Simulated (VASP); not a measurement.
Level of theory: PBE GGA, VASP's PBE PAW potentials (set 64) (plane waves; VASP).

Input for VASP

### POSCAR
```
MgTe(110) slab
1
    6.5078727226     0.0000000000     0.0000000000
    0.0000000000     4.6017614044     0.0000000000
    0.0000000000     0.0000000000    33.6123536897
Mg Te
8 8
Direct
  0.9389028937   0.0000000000   0.7232346069
  0.5147082482   0.5000000000   0.6753149651
  0.0112757838   0.0000000000   0.6011560151
  0.5116184474   0.5000000000   0.5357891447
  0.0116184474   0.0000000000   0.4642108553
  0.5112757838   0.5000000000   0.3988439849
  0.0147082482   0.0000000000   0.3246850349
  0.4389028937   0.5000000000   0.2767653931
  0.2629607983   0.0000000000   0.6698838507
  0.7401960431   0.5000000000   0.7457642745
  0.2614255992   0.0000000000   0.5331024264
  0.7589121862   0.5000000000   0.6045990348
  0.2589121862   0.0000000000   0.3954009652
  0.7614255992   0.5000000000   0.4668975736
  0.2401960431   0.0000000000   0.2542357255
  0.7629607983   0.5000000000   0.3301161493
```

KPOINTS:
```
Automatic mesh
0
gamma
3 5 1
```

### INCAR
```
ALGO = Normal
DIPOL = 0.5 0.5 0.5
EDIFF = 1E-6
ENCUT = 400
GGA = PE
IDIPOL = 3
ISMEAR = 0
LASPH = .True.
LCHARG = .False.
LDIPOL = .True.
LMAXMIX = 4
LORBIT = 11
LREAL = .False.
LVHAR = .True.
LWAVE = .False.
NELM = 100
NELMIN = 4
PREC = Normal
SIGMA = 0.05
SYSTEM = MgTe(110) slab
```

POTCAR, in this order: Mg Te (PBE.64 set). Program: vasp_std. Read from the step before: WAVECAR.

The resulting files:

### OSZICAR
```
       N       E                     dE             d eps       ncg     rms          rms(c)
DAV:   1    -0.500469123930E+02   -0.50047E+02   -0.24070E-04   556   0.676E-02    0.309E-02
DAV:   2    -0.500468992263E+02    0.13167E-04   -0.72706E-05   548   0.318E-02    0.154E-02
DAV:   3    -0.500468926964E+02    0.65299E-05   -0.85786E-06   518   0.122E-02    0.154E-02
DAV:   4    -0.500468888871E+02    0.38093E-05   -0.77046E-06   524   0.121E-02    0.708E-03
DAV:   5    -0.500468886172E+02    0.26989E-06   -0.50225E-06   582   0.704E-03
   1 F= -.50046889E+02 E0= -.50046889E+02  d E =-.516972E-11
```

OUTCAR:
```
------------------------ aborting loop because EDIFF is reached ----------------------------------------
  FORCE on cell =-STRESS in cart. coord.  units (eV):
  Direction    XX          YY          ZZ          XY          YZ          ZX
  --------------------------------------------------------------------------------------
  Total       -0.6600040     -0.9974777     -0.4028106      0.0000000      0.0000000      0.0000000
  in kB       -1.0504976     -1.5876388     -0.6411348      0.0000000      0.0000000      0.0000000
  external PRESSURE =      -1.0930904 kB  Pullay stress =       0.0000000 kB
  volume of cell :     1006.61
      direct lattice vectors                 reciprocal lattice vectors
     6.507872723  0.000000000  0.000000000     0.153660043  0.000000000  0.000000000
     0.000000000  4.601761404  0.000000000     0.000000000  0.217308094  0.000000000
     0.000000000  0.000000000 33.612353690     0.000000000  0.000000000  0.029750966
 POSITION                                       TOTAL-FORCE (eV/Angst)
 -----------------------------------------------------------------------------------
      6.11026      0.00000     24.30962        -0.005571      0.000000     -0.003108
      3.34966      2.30088     22.69893        -0.014208      0.000000     -0.009539
      0.07338      0.00000     20.20627        -0.000811      0.000000      0.015023
      3.32955      2.30088     18.00913         0.003884      0.000000     -0.020636
      0.07561      0.00000     15.60322         0.003884      0.000000      0.020636
      3.32732      2.30088     13.40609        -0.000811      0.000000     -0.015023
      0.09572      0.00000     10.91343        -0.014208      0.000000      0.009539
      2.85632      2.30088      9.30274        -0.005571      0.000000      0.003108
      1.71132      0.00000     22.51637         0.014625      0.000000     -0.001833
      4.81710      2.30088     25.06689        -0.003495      0.000000     -0.012566
      1.70132      0.00000     17.91883        -0.001264      0.000000      0.001338
      4.93890      2.30088     20.32200         0.006839      0.000000     -0.006847
      1.68497      0.00000     13.29036         0.006839      0.000000      0.006847
      4.95526      2.30088     15.69353        -0.001264      0.000000     -0.001338
      1.56317      0.00000      8.54546        -0.003495      0.000000      0.012566
      4.96525      2.30088     11.09598         0.014625      0.000000      0.001833
 -----------------------------------------------------------------------------------
    total drift:                                0.004043      0.000000     -0.000003
  FREE ENERGIE OF THE ION-ELECTRON SYSTEM (eV)
  ---------------------------------------------------
  free  energy   TOTEN  =       -50.0468886172 eV

  energy  without entropy=      -50.0468886172  energy(sigma->0) =      -50.04688862

 total charge

# of ion       s       p       d       tot
------------------------------------------
    1        0.189   0.115   0.019   0.324
    2        0.172   0.123   0.022   0.318
    3        0.172   0.123   0.022   0.317
    4        0.172   0.123   0.022   0.317
    5        0.172   0.123   0.022   0.317
    6        0.172   0.123   0.022   0.317
    7        0.172   0.123   0.022   0.318
    8        0.189   0.115   0.019   0.324
    9        1.337   2.140   0.010   3.486
   10        1.353   2.091   0.011   3.455
   11        1.336   2.140   0.009   3.485
   12        1.337   2.132   0.009   3.479
   13        1.337   2.132   0.009   3.479
   14        1.336   2.140   0.009   3.485
   15        1.353   2.091   0.011   3.455
   16        1.337   2.140   0.010   3.486
--------------------------------------------------
tot         12.138  17.975   0.250  30.363
```
(Selected blocks of OUTCAR.)

The cell is a thin slab with vacuum, built from MgTe (zinc blende, whereas wurtzite is the usual form): (110) face.
